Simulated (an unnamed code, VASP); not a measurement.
# MoS2 (monolayer MoS2) in two plane-wave programs, part 2 of 2

Aim: how closely do two programs agree when they are given the same cell, functional and k mesh? Of the first pair: The structure shown is the start of the unnamed-code relaxation below; VASP solves that cell, so the two are compared at the walk's first step.

VASP 6.6.1 and the unnamed code.

So far. Step 4 (Differences): The forces differ by 3.6 meV/Å r.m.s., which is 2.7 % of the r.m.s. force of 0.133 eV/Å (both taken over all components). Where the cell holds vacuum, a pressure given here is an average over it and none of the material. Step 5 (unnamed code: relaxation, PBE): This is the run of step 2 again, met here at its other cell.

### Step 7. Differences

What differs besides the data sets and the points named for the pairs above, as far as they apply: the cutoff is 420 eV in the unnamed code and 500 eV in VASP; the unnamed code's pressure holds a Pulay correction, VASP's none. Total energies have different zeros and are not compared.

Compared:

```csv
quantity,unnamed code,VASP,difference
pressure (GPa),0.00,-0.04,+0.04
gap on the k mesh (eV),1.656,1.668,-0.012
```

The largest component of a force difference here is 12 meV/Å. A gap on the mesh is an upper bound, since the band edges may lie between its points. Where the cell holds vacuum, a pressure given here is an average over it and none of the material.

### Step 8. The unnamed code: relaxation, PBEsol

The two programs are compared at the cell with which this relaxation starts, whose forces are those of its first step.

The structure compared here is the start of the unnamed-code relaxation; VASP solves that cell, so the two are compared at the walk's first step.

File input.yaml:

```yaml
crystal:
  lattice:
    - [3.16, 0.0, 0.0]
    - [-1.58, 2.736640276, 0.0]
    - [0.0, 0.0, 20.0]
  atoms:
    - { symbol: Mo, position: [0.3333333333, 0.6666666667, 0.5] }
    - { symbol: S, position: [0.6666666667, 0.3333333333, 0.5793] }
    - { symbol: S, position: [0.6666666667, 0.3333333333, 0.4207] }
hamiltonian:
  xc: pbesol
kpoints:
  mp_grid: { grid: [12, 12, 1] }
scf:
  occupations: { method: fermi_dirac, width: 0.02 }
  convergence: { dr2_threshold: 1.0e-09 }
relax:
  cell: { fix: [c, alpha, beta] }
  f_tol: 0.003
  max_steps: 40
```

Launch:

```console
$ dft run input.yaml --threads 2 --pin off --max-ram 4096MiB --backend cpu --events-out ev --progress --plain --runs-dir out
```

Numbers of over 12 decimals in the logs are rounded to 6 here.

What it wrote:

```text
[...]
Crystal: 3 atoms, lattice volume = 172.956 Å³
Basis set: ecut = 420 eV, 3355 PW (Γ), exchange–correlation on 48×48×270 points (8 copies of the dense FFT grid, shifted against one another)
Bands: 17, of which v1, the nominal top of the filled ones, is band 13 counted from 1 (12 counted from 0)
Symmetry: 12 space group operations
[...]
0.000000       0.000000      -0.004396
  P = ⅓ Tr σ = -0.0059 GPa (-0.059 kbar)
--- Relaxed structure (4 steps of the walk, 4 accepted, 1 SCFs on fresh bases) ---
[...]
cell:  # Å, volume = 170.8489 Å³
    - [3.140695, 0, 0.0]
    - [-1.570347, 2.719922, 0.0]
    - [0.0, 0.0, 20.0]
  atoms:
    - { symbol: Mo, position: [0.333333, 0.666667, 0.5] }
    - { symbol: S, position: [0.666667, 0.333333, 0.577920] }
    - { symbol: S, position: [0.666667, 0.333333, 0.422080] }
[key lines of the parts left out:]
SCF converged after 4 iterations
Free energy (F): -6670.142175 eV
Fermi energy:    -0.018438 eV
```

It took 20 s on 2 threads of Arm Neoverse N1, shared host; peak memory 0.38 GiB.

### Step 9. VASP: single point, PBEsol, start cell

The same cell, functional, mesh and smearing now go to VASP, with its own data sets.

File INCAR:

```
SYSTEM = MoS2
PREC = Accurate
ENCUT = 400
EDIFF = 1E-06
NELM = 120
ISMEAR = -1
SIGMA = 0.02
LREAL = .FALSE.
ALGO = Normal
GGA = PS
NBANDS = 19
LASPH = .TRUE.
LORBIT = 11
LWAVE = .FALSE.
LCHARG = .FALSE.
ISIF = 2
GGA_COMPAT = .FALSE.
EFERMI = MIDGAP
```

File POSCAR:

```
MoS2
1.0
    3.1600000000      0.0000000000      0.0000000000
   -1.5800000000      2.7366400000      0.0000000000
    0.0000000000      0.0000000000     20.0000000000
Mo S
1 2
Direct
    0.3333333942      0.6666667885      0.5000000000
    0.6666666058      0.3333332115      0.5793000000
    0.6666666058      0.3333332115      0.4207000000
```

File KPOINTS:

```
Automatic mesh
0
Gamma
12 12 1
0 0 0
```

PAW data sets: Mo_sv and S (PBE family, release 64).

Launch:

```console
$ mpirun -np 1 vasp_std
```

What it wrote:

```text
[banner, memory and clock lines left out]
running    1 mpi-ranks, on    1 nodes
[...]
|                                                                             |
|               ----> ADVICE to this user running VASP <----                  |
|                                                                             |
|     You enforced a specific xc type in the INCAR file but a different       |
|     [... a line on the potential file left out ...]
|     I HOPE YOU KNOW WHAT YOU ARE DOING!                                     |
|                                                                             |

 LDA part: xc-table for (Slater+PW92), standard interpolation
 POSCAR, INCAR and KPOINTS ok, starting setup
[...]
entering main loop
       N       E                     dE             d eps       ncg     rms          rms(c)
DAV:   1     0.131599634794E+03    0.13160E+03   -0.12592E+04  1010   0.894E+02
DAV:   2    -0.150879640629E+02   -0.14669E+03   -0.14449E+03   979   0.218E+02
DAV:   3    -0.247567730582E+02   -0.96688E+01   -0.95845E+01   932   0.510E+01
DAV:   4    -0.249122753800E+02   -0.15550E+00   -0.15530E+00   948   0.688E+00
[...]
DAV:  20    -0.233977726554E+02   -0.72176E-05   -0.23051E-07   700   0.159E-03    0.104E-03
DAV:  21    -0.233977775320E+02   -0.48766E-05   -0.15233E-07   661   0.103E-03    0.625E-04
DAV:  22    -0.233977784605E+02   -0.92846E-06   -0.17658E-08   499   0.545E-04
   1 F= -.23397778E+02 E0= -.23397778E+02  d E =-.984685E-21
```

Parts of OUTCAR (step 9):

```text
  Total       -1.3281279     -1.3281276     -2.1137279      0.0000000      0.0000000      0.0000000
  in kB      -12.3031335    -12.3031310    -19.5805512      0.0000000      0.0000000      0.0000000
  external PRESSURE =     -14.7289386 kB  Pullay stress =       0.0000000 kB

 POSITION                                       TOTAL-FORCE (eV/Angst)
 -----------------------------------------------------------------------------------
     -0.00000      1.82443     10.00000         0.000000     -0.000000      0.000000
      1.58000      0.91221     11.58600        -0.000000      0.000000     -0.630859
      1.58000      0.91221      8.41400        -0.000000      0.000000      0.630859
 -----------------------------------------------------------------------------------
    total drift:                                0.000000     -0.000279     -0.000000

  FREE ENERGIE OF THE ION-ELECTRON SYSTEM (eV)
  ---------------------------------------------------
  free  energy   TOTEN  =       -23.3977784605 eV

  energy  without entropy=      -23.3977784605  energy(sigma->0) =      -23.39777846

[... 2 parts as in an earlier step ...]

[... 1 further part left out ...]
[key lines of the parts left out:]
E-fermi :  -1.0823
```

### Step 10. Comparison

What differs besides the data sets and the points named for the pairs above, as far as they apply: the unnamed code makes its cores anew for this functional, VASP keeps those of its PBE data sets. Total energies have different zeros and are not compared.

Forces (eV/Å; atoms numbered as in POSCAR):

```csv
atom,"unnamed code x, y, z","VASP x, y, z"
Mo1,"0.000, 0.000, 0.000","0.000, 0.000, 0.000"
S2,"0.000, 0.000, -0.636","0.000, 0.000, -0.631"
S3,"0.000, 0.000, 0.636","0.000, 0.000, 0.631"
```

The forces differ by 2.6 meV/Å r.m.s., which is 0.9 % of the r.m.s. force of 0.297 eV/Å (both taken over all components). Where the cell holds vacuum, a pressure given here is an average over it and none of the material.

### Step 11. Results

```json
{
 "r.m.s. force difference (single point, PBE, start cell, pair 1)": "3.6 meV/Å",
 "difference in gap on the k mesh (single point, PBE, cell relaxed in part, pair 2)": "-0.012 eV",
 "r.m.s. force difference (single point, PBEsol, start cell)": "0.88 % of the r.m.s. force"
}
```

What this shows: The r.m.s. force difference is 3.6 meV/Å (single point, PBE, start cell, pair 1), within the 12 meV/Å picked in this series as the mark of a large difference. 1 further pair of this series is not shown here. Such differences can come from data sets, numerical settings and the points named under the comparisons, not from the functional's error against experiment.

[Lines on the potential files, build, host, timing and source positions are cut from VASP's logs without a mark.]

[Logs are printed without paths, hosts, clocks, repeated set-up lines and the standing remarks that a program may print on its own settings, such as how far it seeks lower states.]

[Hosts, paths, dates, database ids (printed as entryN), source tags and the programs' standing remarks are cut or masked in the printed files.]

[VASP runs that did not converge can be left out without a line of their own.]
